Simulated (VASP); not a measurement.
# CsO (rock salt type) (Fm-3m) in VASP: notebook

The runs below take CsO (rock salt type) through single point, with PBE, r2SCAN.

Everything below comes from runs of VASP 6.6.1. Logs are shortened: lines on timing, memory, paths and dates and some standing lists are left out, and cuts for length are marked.

### Step 1. The cell of the first run

Symmetry: Fm-3m, No. 225, cubic system. Conventional cell: a = 6.090 Å, b = 6.090 Å, c = 6.090 Å, α = 90.00°, β = 90.00°, γ = 90.00°. Cs (site symmetry m-3m) has 6 O at 3.05 Å within 4.0 Å. O (site symmetry m-3m) has 6 Cs at 3.05 Å within 4.0 Å.

### Step 2. Single point, PBE

Input file INCAR:

```
ALGO = Normal ; EDIFF = 1E-6
ENCUT = 600 ; GGA = PE
GGA_COMPAT = False ; ISIF = 2
ISMEAR = -1 ; LASPH = True
LCHARG = False ; LREAL = False
LWAVE = False ; NBANDS = 14
NELM = 120 ; PREC = Accurate
SIGMA = 0.06122561905347299
```

Input file KPOINTS:

```
k-points
0
Gamma
  11 11 11
```

Input file POSCAR:

```
CsO
1.0
    0.0000000000      3.0450552528      3.0450552528
    3.0450552528      0.0000000000      3.0450552528
    3.0450552528      3.0450552528      0.0000000000
Cs O
1 1
Direct
    0.0000000000      0.0000000000      0.0000000000
    0.5000000000      0.5000000000      0.5000000000
```

Potentials or basis: VASP PAW PBE potentials, release 64 (Cs_sv, O).

Launch:

```console
cat potpaw_PBE.64/Cs_sv/POTCAR potpaw_PBE.64/O/POTCAR > POTCAR
mpirun -np 1 vasp_std > vasp.out
```

OUTCAR:

```text
EDIFF = 1E-6
   ENCUT = 600
   GGA = PE
   ISIF = 2
   ISMEAR = -1
   LASPH = True
   LREAL = False
   NELM = 120
   PREC = Accurate

 ion  position               nearest neighbor table
   1  0.000  0.000  0.000-
   2  0.500  0.500  0.500-

  LATTYP: Found a face centered cubic cell.
 ALAT       =     6.0901105056

  Lattice vectors:

 A1 = (   0.0000000000,   3.0450552528,   3.0450552528)
 A2 = (   3.0450552528,   0.0000000000,   3.0450552528)
 A3 = (   3.0450552528,   3.0450552528,   0.0000000000)

Analysis of symmetry for initial positions (statically):
=====================================================================
 Subroutine PRICEL returns:
 Original cell was already a primitive cell.

 Routine SETGRP: Setting up the symmetry group for a
 face centered cubic supercell.

 Subroutine GETGRP returns: Found 48 space group operations
 (whereof 48 operations were pure point group operations)
 out of a pool of 48 trial point group operations.

The static configuration has the point symmetry O_h .

Analysis of symmetry for dynamics (positions and initial velocities):
=====================================================================
 Subroutine PRICEL returns:
 Original cell was already a primitive cell.

 Routine SETGRP: Setting up the symmetry group for a
 face centered cubic supercell.

 Subroutine GETGRP returns: Found 48 space group operations
 (whereof 48 operations were pure point group operations)
 out of a pool of 48 trial point group operations.

The dynamic configuration has the point symmetry O_h .

 Subroutine INISYM returns: Found 48 space group operations
 (whereof 48 operations are pure point group operations),
 and found     1 'primitive' translations

----------------------------------------------------------------------------------------

                                     Primitive cell

  volume of cell :      56.4697

  direct lattice vectors                    reciprocal lattice vectors
     0.000000000  3.045055253  3.045055253    -0.164200633  0.164200633  0.164200633
     3.045055253  0.000000000  3.045055253     0.164200633 -0.164200633  0.164200633
     3.045055253  3.045055253  0.000000000     0.164200633  0.164200633 -0.164200633

  length of vectors
     4.306358437  4.306358437  4.306358437     0.284403839  0.284403839  0.284403839

  position of ions in fractional coordinates (direct lattice)
     0.000000000  0.000000000  0.000000000
     0.500000000  0.500000000  0.500000000

  ion indices of the primitive-cell ions
   primitive index   ion index
                 1           1
                 2           2

----------------------------------------------------------------------------------------

 KPOINTS: k-points

Automatic generation of k-mesh.
 Grid dimensions read from file:
 generate k-points for:   11   11   11

 Generating k-lattice:

  Cartesian coordinates                     Fractional coordinates (reciprocal lattice)
    -0.014927330  0.014927330  0.014927330     0.090909091  0.000000000  0.000000000
     0.014927330 -0.014927330  0.014927330     0.000000000  0.090909091  0.000000000
     0.014927330  0.014927330 -0.014927330     0.000000000  0.000000000  0.090909091

  Length of vectors
     0.025854894  0.025854894  0.025854894

  Shift w.r.t. Gamma in fractional coordinates (k-lattice)
     0.000000000  0.000000000  0.000000000

 Subroutine IBZKPT returns following result:
 ===========================================

 Found     56 irreducible k-points:

 Following reciprocal coordinates:
            Coordinates               Weight
  0.000000  0.000000  0.000000      1.000000
  0.090909  0.000000  0.000000      8.000000
  0.181818  0.000000  0.000000      8.000000
  0.272727  0.000000  0.000000      8.000000
  0.363636  0.000000  0.000000      8.000000
  0.454545  0.000000  0.000000      8.000000
[... 16 lines left out ...]
 -0.272727  0.181818  0.000000     24.000000
 -0.181818  0.181818  0.000000     12.000000
 [... further k-points ...]
   k-points           NKPTS =     56   k-points in BZ     NKDIM =     56   number of bands    NBANDS=     14
   number of dos      NEDOS =    301   number of ions     NIONS =      2
   total plane-waves  NPLWV =  46656
   dimension x,y,z NGX =    36 NGY =   36 NGZ =   36
   dimension x,y,z NGXF=    72 NGYF=   72 NGZF=   72
   ions per type =               1   1
   NGX,Y,Z   is equivalent  to a cutoff of  13.90, 13.90, 13.90 a.u.
   NGXF,Y,Z  is equivalent  to a cutoff of  27.80, 27.80, 27.80 a.u.
 SYSTEM =  unknown system
   PREC   = accura    normal or accurate (medium, high low for compatibility)
   ISTART =      0    job   : 0-new  1-cont  2-samecut
   ICHARG =      2    charge: 1-file 2-atom 10-const
   ISPIN  =      1    spin polarized calculation?
   LNONCOLLINEAR =      F non collinear calculations
   LSORBIT =      F    spin-orbit coupling
   LASPH  =      T    aspherical Exc in radial PAW
   ENCUT  =  600.0 eV  44.10 Ry    6.64 a.u.   8.60  8.60  8.60*2*pi/ulx,y,z
   NELM   =    120;   NELMIN=  2; NELMDL= -5     # of ELM steps
   EDIFF  = 0.1E-05   stopping-criterion for ELM
   LREAL  =      F    real-space projection
   EDIFFG = 0.1E-04   stopping-criterion for IOM
   NSW    =      0    number of steps for IOM
   IBRION =     -1    ionic relax: 0-MD 1-quasi-New 2-CG
   NFREE  =      0    steps in history (QN), initial steepest desc. (CG)
   ISIF   =      2    stress and relaxation
   ISYM   =      2    0-nonsym 1-usesym 2-fastsym
   POTIM  = 0.5000    time-step for ionic-motion
   TEBEG  =    0.0;   TEEND  =   0.0 temperature during run
   PSTRESS=    0.0 pullay stress
   NELECT =      15.0000    total number of electrons
   NUPDOWN=      -1.0000    fix difference up-down
   EMIN   =  10.00;   EMAX   =-10.00  energy-range for DOS
   EFERMI =   0.00;   METHOD = LEGACY
   ISMEAR =    -1;   SIGMA  =   0.06  broadening in eV -4-tet -1-fermi 0-gaus
   EFERMI_NEDOS =   21; number of points for ismear=-14 and -15
   IALGO  =     38    algorithm
   IMIX   =      4    mixing-type and parameters
     AMIX     =   0.40;   BMIX     =  1.00
     AMIX_MAG =   1.60;   BMIX_MAG =  1.00
  volume/ion in A,a.u.               =      28.23       190.54
  Fermi-wavevector in a.u.,A,eV,Ry     =   1.052366  1.988683 15.068097  1.107474
  Thomas-Fermi vector in A             =   2.187446
   LORBIT       =      0    0 simple, 1 ext, 2 COOP (PROOUT), +10 PAW based schemes
   GGA     = PE    functional components
   LHFCALC =     F    Hartree Fock is set to
   AEXX    =    0.0000 exact exchange contribution
   IVDW    =     0    specifies the selected vdW correction
   LEPSILON=     F    determine dielectric tensor
   LRPA    =     F    only Hartree local field effects (RPA)
 non-spin polarized calculation
  energy-cutoff  :      600.00
  volume of cell :       56.47
 maximum number of plane-waves:      1901
   NGX = 17   NGY = 17   NGZ = 17

 number of electron      14.9999998 magnetization

 Free energy of the ion-electron system (eV)
  ---------------------------------------------------
  ext. energy  EPLUGINS =         0.00000000
  ---------------------------------------------------
  free energy    TOTEN  =        -6.80529105 eV

  energy without entropy =       -6.72856436  energy(sigma->0) =       -6.76692771

 E-fermi :  -0.3519     XC(G=0):  -8.3273

 val. band max:       -0.3531967318   @ k =  -0.1818   0.2727   0.0909
 cond. band min:      -0.3493836858   @ k =   0.4545   0.3636   0.0000
 fundamental gap:      0.0038130460
 Fermi energy:        -0.3519354248

 k-point     1 :       0.0000    0.0000    0.0000
  band No.  band energies     occupation
      1     -20.0064      2.00000
      2     -15.1555      2.00000
      3      -6.2913      2.00000
      4      -6.2913      2.00000
      5      -6.2913      2.00000
      6      -0.4387      1.60971
      7      -0.4387      1.60971
      8      -0.4387      1.60971
      9       4.4039      0.00000
     10       6.7305      0.00000
     11       6.7305      0.00000
     12       6.7305      0.00000
     13       8.6165      0.00000
     14       8.6165      0.00000

 k-point     2 :       0.0909    0.0000    0.0000
  band No.  band energies     occupation
      1     -19.9913      2.00000
      2     -15.1711      2.00000
      3      -6.3444      2.00000
      4      -6.2964      2.00000
      5      -6.2964      2.00000
      6      -0.5153      1.87035
      7      -0.4838      1.79203
      8      -0.4838      1.79203
      9       4.6489      0.00000
     10       6.6113      0.00000
     11       6.8476      0.00000
     12       6.8476      0.00000
     13       8.7203      0.00000
     14       8.7203      0.00000

 k-point     3 :       0.1818    0.0000    0.0000
  band No.  band energies     occupation
      1     -19.9503      2.00000
      2     -15.2138      2.00000
      3      -6.4835      2.00000
      4      -6.3100      2.00000
      5      -6.3100      2.00000
      6      -0.6975      1.99295
      7      -0.6015      1.96660
      8      -0.6015      1.96660
      9       5.2437      0.00000
     10       6.4884      0.00000
     11       7.1721      0.00000
     12       7.1721      0.00000
     13       9.0232      0.00000
     14       9.0232      0.00000
[... 324 lines left out ...]
 k-point    23 :      -0.2727    0.1818    0.0000
  band No.  band energies     occupation
      1     -19.8326      2.00000
      2     -15.3151      2.00000
      3      -6.7923      2.00000
      4      -6.6479      2.00000
      5      -6.3290      2.00000
      6      -1.0426      1.99997
      7      -0.9242      1.99983
      8      -0.4140      1.46780
      9       6.1159      0.00000
     10       6.7928      0.00000
     11       8.1051      0.00000
     12       8.1959      0.00000
     13       9.8225      0.00000
     14      11.0684      0.00000

 k-point    24 :      -0.1818    0.1818    0.0000
  band No.  band energies     occupation
      1     -19.8786      2.00000
      2     -15.2775      2.00000
      3      -6.6112      2.00000
      4      -6.5966      2.00000
      5      -6.2870      2.00000
      6      -0.9830      1.99993
      7      -0.8689      1.99957
      8      -0.3948      1.33671
      9       6.1387      0.00000
     10       6.1646      0.00000
     11       7.6178      0.00000
     12       8.0284      0.00000
     13       9.4997      0.00000
     14       9.9678      0.00000

 [... further k-points ...]

------------------------ aborting loop because EDIFF is reached ----------------------------------------

  FORCE on cell =-STRESS in cart. coord.  units (eV):
  Direction    XX          YY          ZZ          XY          YZ          ZX
  --------------------------------------------------------------------------------------
  -------------------------------------------------------------------------------------
  Total       -0.3013070     -0.3013070     -0.3013070      0.0000000     -0.0000000      0.0000000
  in kB       -8.5487818     -8.5487818     -8.5487818      0.0000000     -0.0000000      0.0000000
  external PRESSURE =      -8.5487818 kB  Pullay stress =       0.0000000 kB

 VOLUME and BASIS-vectors are now :
 -----------------------------------------------------------------------------
  energy-cutoff  :      600.00
  volume of cell :       56.47
      direct lattice vectors                 reciprocal lattice vectors
     0.000000000  3.045055253  3.045055253    -0.164200633  0.164200633  0.164200633
     3.045055253  0.000000000  3.045055253     0.164200633 -0.164200633  0.164200633
     3.045055253  3.045055253  0.000000000     0.164200633  0.164200633 -0.164200633

 POSITION                                       TOTAL-FORCE (eV/Angst)
 -----------------------------------------------------------------------------------
      0.00000      0.00000      0.00000        -0.000000     -0.000000     -0.000000
      3.04506      3.04506      3.04506         0.000000      0.000000      0.000000
 -----------------------------------------------------------------------------------
    total drift:                                0.000000      0.000000      0.000000

  FREE ENERGIE OF THE ION-ELECTRON SYSTEM (eV)
  ---------------------------------------------------
  free  energy   TOTEN  =        -6.8052910540 eV

  energy  without entropy=       -6.7285643561  energy(sigma->0) =       -6.76692771
```

Run time: 73 s. Hardware: 1 thread of Intel Xeon (Emerald Rapids), shared host; peak memory 0.23 GiB.

Results:

```yaml
Free_energy: -6.8053 eV
Pressure: -0.9 GPa
Band_gap_on_the_k_mesh: zero (an odd number of electrons rules out a gap without spin polarisation)
```

Caveat: spin-orbit coupling is left out, which moves the levels of the heavy elements; an odd number of electrons without spin polarisation forces a metal; a magnetic or distorted state may lie lower.

### Step 3. Single point, PBE

This run uses another cell than the first one, of 26.64 Å³/atom.

Input file INCAR:

```
SYSTEM = CsO
  ALGO = Normal
  EDIFF = 1E-6
  ENCUT = 600
  GGA = PE
  GGA_COMPAT = .FALSE.
  ISIF = 2
  ISMEAR = -1
  LASPH = .TRUE.
  LCHARG = .TRUE.
  LELF = .TRUE.
  LREAL = .FALSE.
  LVHAR = .TRUE.
  LWAVE = .FALSE.
  NBANDS = 14
  NELM = 120
  PREC = Accurate
  SIGMA = 0.06122561905347299
```

Input file KPOINTS:

```
k-points
0
G
  11 11 11
  0 0 0
```

Input file POSCAR:

```
CsO
1.0
    0.0000000000      2.9864819133      2.9864819133
    2.9864819133      0.0000000000      2.9864819133
    2.9864819133      2.9864819133      0.0000000000
Cs O
1 1
Direct
    0.0000000000      0.0000000000      0.0000000000
    0.5000000000      0.5000000000      0.5000000000
```

Potentials or basis: VASP PAW PBE potentials, release 64 (Cs_sv, O).

Launch:

```console
cat potpaw_PBE.64/Cs_sv/POTCAR potpaw_PBE.64/O/POTCAR > POTCAR
mpirun -np 1 vasp_std > vasp.out
```

Run time: 64 s. Hardware: 1 thread of Intel Xeon 8481C, shared host; peak memory 0.23 GiB.

Results (log left out):

```yaml
Free_energy: -6.8113 eV
Pressure: 0.1 GPa
Band_gap_on_the_k_mesh: zero (an odd number of electrons rules out a gap without spin polarisation)
```

Levels at points of the mesh, in eV from the Fermi level:
```tsv
k point	band 5	band 6	band 7	band 8	band 9	band 10	band 11	band 12
(0.00, 0.00, 0.00)	-5.84	-0.12	-0.12	-0.12	4.99	7.13	7.13	7.13
```

Caveat: spin-orbit coupling is left out, which moves the levels of the heavy elements; an odd number of electrons without spin polarisation forces a metal; a magnetic or distorted state may lie lower.

(Continued in part 2 of 2.)

The gap in the log of VASP goes by the Fermi energy; the results here count the filled bands.